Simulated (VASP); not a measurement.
## Ta2NF2: relaxation of the atoms with PBE+D3(BJ)

Ta2NF2, a slab with vacuum:

```xyz
5
Lattice="3.3460 0.0000 0.0000 -1.6730 2.8977 0.0000 0.0000 0.0000 34.0000" Properties=species:S:1:pos:R:3 pbc="T T T"
Ta    0.0000    1.9318   17.9948
Ta    1.6730    0.9659   16.0052
N     0.0000    0.0000   17.0000
F     1.6730    0.9659   19.3320
F     0.0000    1.9318   14.6680
```

The cell was built by a generator and needn't be a form met in nature.

The cell isn't the ideal one: biaxial strain +0.020, atoms relaxed.

| Item | Value |
| --- | --- |
| Program | VASP 6.6.1 |
| Task | relaxation of the atoms |
| Functional | PBE |
| Dispersion | D3(BJ) |
| Potentials or basis | VASP PAW PBE potentials, release 64 (Ta_pv, N, F) |
| Cutoff | 520 eV |
| k mesh | 12 × 12 × 1 |
| Occupations | gaussian, width 0.1 eV |
| Spin | no spin polarisation |
| Dipole correction | yes |
| Further INCAR settings | ALGO = Normal; EDIFF = 1e-07; IBRION = 2; EDIFFG = -0.01; NSW = 60 |

```json
{"Energy gained by relaxing": "3.5 meV/atom", "Ionic steps": "5", "Largest force after relaxing": "0.007 eV/Å", "Band gap on the k mesh": "none (metal or under the smearing width)", "Dispersion energy per atom": "-0.196 eV"}
```

Forces on the atoms (eV/Å):
```
Ta   0.000  0.000  0.007
Ta   0.000  0.000 -0.007
N    0.000  0.000  0.000
F    0.000  0.000  0.006
F    0.000  0.000 -0.006
```

The path:
| step | energy change (eV) | largest force (eV/Å) | pressure (GPa) |
| --- | --- | --- | --- |
| 1 | 0.0000 | 0.4731 | -1.42 |
| 2 | -0.0069 | 0.3912 | -0.94 |
| 3 | -0.0089 | 0.2532 | -1.10 |
| 4 | -0.0145 | 0.1527 | -0.98 |
| 5 | -0.0176 | 0.0069 | -0.79 |

Final structure:
```cif
data_structure
_symmetry_space_group_name_H-M 'P 1'
_symmetry_Int_Tables_number 1
_cell_length_a 3.3460
_cell_length_b 3.3460
_cell_length_c 34.0000
_cell_angle_alpha 90.000
_cell_angle_beta 90.000
_cell_angle_gamma 120.000
_cell_volume 329.66
loop_
_atom_site_label
_atom_site_type_symbol
_atom_site_fract_x
_atom_site_fract_y
_atom_site_fract_z
_atom_site_occupancy
Ta1 Ta 0.33333 0.66667 0.52874 1
Ta2 Ta 0.66667 0.33333 0.47126 1
N1 N 0.00000 0.00000 0.50000 1
F1 F 0.66667 0.33333 0.56732 1
F2 F 0.33333 0.66667 0.43268 1
```

Levels at points of the mesh, in eV from the Fermi level:
```
           k point  band 18  band 19  band 20  band 21  band 22  band 23  band 24
(0.00, 0.00, 0.00)    -6.10    -2.38    -2.38    -0.65    -0.07     1.57     1.82
(0.50, 0.00, 0.00)    -6.08    -3.54     0.09     0.28     0.89     1.86     2.17
```

It took 33 min on 1 thread of AMD EPYC 7R13 Processor (Zen 3), with other jobs on the host, peak memory 0.57 GiB.

Caveat: an odd number of electrons without spin polarisation forces a metal; a magnetic or distorted state may lie lower. Spin-orbit coupling is left out, which matters for the levels of Ta.
